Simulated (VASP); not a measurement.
# ThTeO (P1) in VASP: single point with r2SCAN

Aim: the single point of ThTeO with r2SCAN.

Everything below comes from runs of VASP 6.6.1. Logs are shortened: lines on timing, memory, paths and dates and some standing lists are left out, and cuts for length are marked.

## Step 1: The structure

The typed cell holds 6 atoms: a = 4.072 Å, b = 4.069 Å, c = 7.405 Å, α = 91.91°, β = 90.58°, γ = 90.79°.

The cell was built by a generator and needn't be a form met in nature.

## Step 2: Single point, r2SCAN

POSCAR reads:

```
ThTeO
1.0
    4.0715566300     -0.0280765700     -0.0207128800
   -0.0280765700      4.0680154000     -0.0677780800
   -0.0379244100     -0.1240967700      7.4036774500
Te Th O
2 2 2
Direct
    0.2522290000      0.3003410000      0.6159550000
    0.7251030000      0.7626450000      0.3514810000
    0.1867360000      0.2318810000      0.1323180000
    0.7360370000      0.7088920000      0.8043710000
    0.7721610000      0.2995180000      0.9795690000
    0.1920740000      0.7731080000      0.9902960000
```

INCAR.step1 reads:

```
  ALGO = Normal
  EDIFF = 1E-4
  ENCUT = 520
  GGA = PE
  ISMEAR = -5
  LASPH = T
  LCHARG = F
  LMAXMIX = 6
  LREAL = F
  LWAVE = T
  NBANDS = 33
  NELM = 100
  PREC = Accurate
  SIGMA = 0.0473
```

INCAR.step2 reads:

```
  ALGO = Normal
  EDIFF = 1E-6
  ENCUT = 520
  ISIF = 2
  ISMEAR = -1
  ISTART = 1
  LASPH = T
  LCHARG = F
  LMAXMIX = 6
  LMIXTAU = T
  LORBIT = 11
  LREAL = F
  LWAVE = F
  METAGGA = R2SCAN
  NBANDS = 33
  NELM = 100
  PREC = Accurate
  SIGMA = 0.0473
```

KPOINTS reads:

```
Automatic mesh
0
Gamma
  5 5 3
  0 0.5 0
```

Potentials or basis: VASP PAW PBE potentials, release 64 (Te, Th, O).

Run with:

```
> cat potpaw_PBE.64/Te/POTCAR potpaw_PBE.64/Th/POTCAR potpaw_PBE.64/O/POTCAR > POTCAR
> cp INCAR.step1 INCAR
> mpirun -np 1 vasp_std > vasp.out
> cp INCAR.step2 INCAR
> mpirun -np 1 vasp_std > vasp.out
```

OUTCAR:

```text
EDIFF = 1E-6
   ENCUT = 520
   ISIF = 2
   ISMEAR = -1
   ISTART = 1
   LASPH = T
   LORBIT = 11
   LREAL = F
   METAGGA = R2SCAN
   NELM = 100
   PREC = Accurate

 ion  position               nearest neighbor table
   1  0.252  0.300  0.616-   4 2.88   4 3.02   2 3.36   4 3.45   2 3.50   2 3.50   4 3.51   2 3.57
                             3 3.59
   2  0.725  0.763  0.351-   3 3.16   3 3.28   1 3.36   3 3.37   4 3.37   3 3.42   1 3.50   1 3.50
                             1 3.57
   3  0.187  0.232  0.132-   5 2.05   6 2.11   6 2.47   5 2.66   2 3.16   2 3.28   2 3.37   2 3.42
                             1 3.59   4 3.64   4 3.65
   4  0.736  0.709  0.804-   5 2.15   6 2.31   6 2.63   5 2.69   1 2.88   1 3.02   2 3.37   1 3.45
                             1 3.51   3 3.64   3 3.65
   5  0.772  0.300  0.980-   3 2.05   4 2.15   3 2.66   4 2.69
   6  0.192  0.773  0.990-   3 2.11   4 2.31   3 2.47   4 2.63

  LATTYP: Found a triclinic cell.
 ALAT       =     5.7165258152
 B/A-ratio  =     0.7122693484
 C/A-ratio  =     1.4986687504
 COS(alpha) =     0.0022117133
 COS(beta)  =     0.3601231948
 COS(gamma) =     0.7025113463

  Lattice vectors:

 A1 = (   4.0434800600,   4.0399388300,  -0.0884909600)
 A2 = (   4.0715566300,  -0.0280765700,  -0.0207128800)
 A3 = (   0.0098478400,   4.1921121700,  -7.4714555300)

Analysis of symmetry for initial positions (statically):
=====================================================================
 Subroutine PRICEL returns:
 Original cell was already a primitive cell.

 Routine SETGRP: Setting up the symmetry group for a
 triclinic supercell.

 Subroutine GETGRP returns: Found  1 space group operations
 (whereof  1 operations were pure point group operations)
 out of a pool of  2 trial point group operations.

The static configuration has the point symmetry C_1 .

Analysis of symmetry for dynamics (positions and initial velocities):
=====================================================================
 Subroutine PRICEL returns:
 Original cell was already a primitive cell.

 Routine SETGRP: Setting up the symmetry group for a
 triclinic supercell.

 Subroutine GETGRP returns: Found  1 space group operations
 (whereof  1 operations were pure point group operations)
 out of a pool of  2 trial point group operations.

The dynamic configuration has the point symmetry C_1 .

 Subroutine INISYM returns: Found  1 space group operations
 (whereof  1 operations are pure point group operations),
 and found     1 'primitive' translations

[... 121 lines left out ...]
     AMIX     =   0.40;   BMIX     =  1.00
     AMIX_MAG =   1.60;   BMIX_MAG =  1.00
  volume/ion in A,a.u.               =      20.43       137.87
  Fermi-wavevector in a.u.,A,eV,Ry     =   1.197686  2.263298 19.516903  1.434452
  Thomas-Fermi vector in A             =   2.333594
   LORBIT       =     11    0 simple, 1 ext, 2 COOP (PROOUT), +10 PAW based schemes
   METAGGA = R2SCAN    functional components
   LHFCALC =     F    Hartree Fock is set to
   AEXX    =    0.0000 exact exchange contribution
   IVDW    =     0    specifies the selected vdW correction
   LEPSILON=     F    determine dielectric tensor
   LRPA    =     F    only Hartree local field effects (RPA)
 non-spin polarized calculation
  energy-cutoff  :      520.00
  volume of cell :      122.58
 maximum number of plane-waves:      3323
 NGX is ok and might be reduce to    30
   NGX = 15   NGY = 15   NGZ = 27

 number of electron      48.0000002 magnetization

 Free energy of the ion-electron system (eV)
  ---------------------------------------------------
  ext. energy  EPLUGINS =         0.00000000
  ---------------------------------------------------
  free energy    TOTEN  =      -225.19150896 eV

  energy without entropy =     -225.19150853  energy(sigma->0) =     -225.19150874

 E-fermi :   8.9219     XC(G=0): -11.5036

 val. band max:        8.3387100347   @ k =   0.0000   0.1000   0.0000
 cond. band min:       9.4900579552   @ k =   0.0000   0.1000   0.0000
 fundamental gap:      1.1513479205
 Fermi energy:         8.9219336301

 k-point     1 :       0.0000    0.1000    0.0000
  band No.  band energies     occupation
      1     -32.1892      2.00000
      2     -31.7667      2.00000
      3     -14.7696      2.00000
      4     -13.5316      2.00000
      5     -10.0944      2.00000
      6      -9.7807      2.00000
[... 853 lines left out ...]
     32      11.6847      0.00000
     33      11.7844      0.00000

 [... further k-points ...]

------------------------ aborting loop because EDIFF is reached ----------------------------------------

  FORCE on cell =-STRESS in cart. coord.  units (eV):
  Direction    XX          YY          ZZ          XY          YZ          ZX
  --------------------------------------------------------------------------------------
  -------------------------------------------------------------------------------------
  Total       15.3870853     14.6011595     13.0710698      1.6235969      2.9513448      4.4507982
  in kB      201.1083933    190.8363843    170.8381922     21.2203258     38.5739207     58.1716972
  external PRESSURE =     187.5943233 kB  Pullay stress =       0.0000000 kB

 VOLUME and BASIS-vectors are now :
 -----------------------------------------------------------------------------
  energy-cutoff  :      520.00
  volume of cell :      122.58
      direct lattice vectors                 reciprocal lattice vectors
     4.071556630 -0.028076570 -0.020712880     0.245624695  0.001716691  0.001286956
    -0.028076570  4.068015400 -0.067778080     0.001716691  0.245900778  0.004130460
    -0.037924410 -0.124096770  7.403677450     0.000702887  0.002255938  0.135109426

 POSITION                                       TOTAL-FORCE (eV/Angst)
 -----------------------------------------------------------------------------------
      0.99517      1.13827      4.53475        -0.939483     -2.173628     -0.564405
      2.91756      3.03848      2.53554        -0.178773     -0.025782     -0.478881
      0.74878      0.92163      0.96006         3.309692      1.895085      4.300705
      2.94641      2.76330      5.89201         0.036126      3.486802     -0.827131
      3.09834      1.07520      7.21612        -3.474123     -1.716022     -1.001971
      0.72278      3.01673      7.27545         1.246561     -1.466456     -1.428317
 -----------------------------------------------------------------------------------
    total drift:                               -0.000594     -0.000723     -0.000467

  FREE ENERGIE OF THE ION-ELECTRON SYSTEM (eV)
  ---------------------------------------------------
  free  energy   TOTEN  =      -225.1915089559 eV

  energy  without entropy=     -225.1915085334  energy(sigma->0) =     -225.19150874

 total charge

# of ion       s       p       d       f       tot
--------------------------------------------------
    1        1.378   2.212   0.040   0.000   3.630
    2        1.365   2.189   0.029   0.000   3.583
    3        2.135   5.859   1.040   0.676   9.710
    4        2.127   5.842   0.971   0.581   9.521
    5        1.592   3.590   0.000   0.000   5.183
    6        1.585   3.559   0.000   0.000   5.143
--------------------------------------------------
tot         10.182  23.251   2.080   1.257  36.770
```

Run time: 6.4 min. Hardware: 1 thread of AMD EPYC 9R45 (Zen 5), shared host; peak memory 0.31 GiB.

Results:

```
Free energy                                           : -225.1915 eV
Pressure                                              : 18.8 GPa
Largest force                                         : 5.748 eV/Å
Band gap on the k mesh                                : 1.15 eV, direct
Valence electrons inside the program's atomic spheres : Te 3.63, 3.58; Th 9.71, 9.52; O 5.18, 5.14
```

Forces on the atoms (eV/Å):
```
Te  -0.939 -2.174 -0.564
Te  -0.179 -0.026 -0.479
Th   3.310  1.895  4.301
Th   0.036  3.487 -0.827
O   -3.474 -1.716 -1.002
O    1.247 -1.466 -1.428
```

Caveat: so large a pressure means that the cell lies far from this level's equilibrium, or that cutoff or potentials fall short; the potentials were made for another functional, which shifts forces and pressure; spin-orbit coupling is left out, which moves the levels of the heavy elements. A k mesh can miss the band edges.
